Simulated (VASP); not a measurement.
CdI₂ (1T layered) relaxed at rising pressure, in one space group throughout; other phases were not tried. The pressures are those reached. Computed with LDA (Ceperley-Alder, Perdew-Zunger), VASP's LDA PAW potentials (set 64) (plane waves; VASP 6.6.1).

| P (GPa) | V (Å³/atom) | k-mesh |
|---|---|---|
| -0.07 | 33.477 | 6×6×4 |
| 5.00 | 29.087 | 6×6×4 |
| 9.97 | 26.930 | 7×7×4 |
| 20.01 | 24.202 | 7×7×4 |
| 29.99 | 22.414 | 7×7×4 |

A change of mesh leaves a small step in the series.

### Question
Fit an equation of state and predict the volume at 45.02 GPa.

### Answer
Least squares on the third-order Birch-Murnaghan form, P = (3B0/2)(y⁷ − y⁵)[1 + (3/4)(B′ − 4)(y² − 1)] with y = (V0/V)^(1/3), gives V0 = 33.270 Å³/atom, B0 = 27 GPa and B′ = 5.2, and so 20.650 Å³/atom. The run gave 20.454 Å³/atom, -0.9 % from the fit.

Pressures at which the relaxation failed are left out.

The compound is CdI2 in the 1T layered structure.
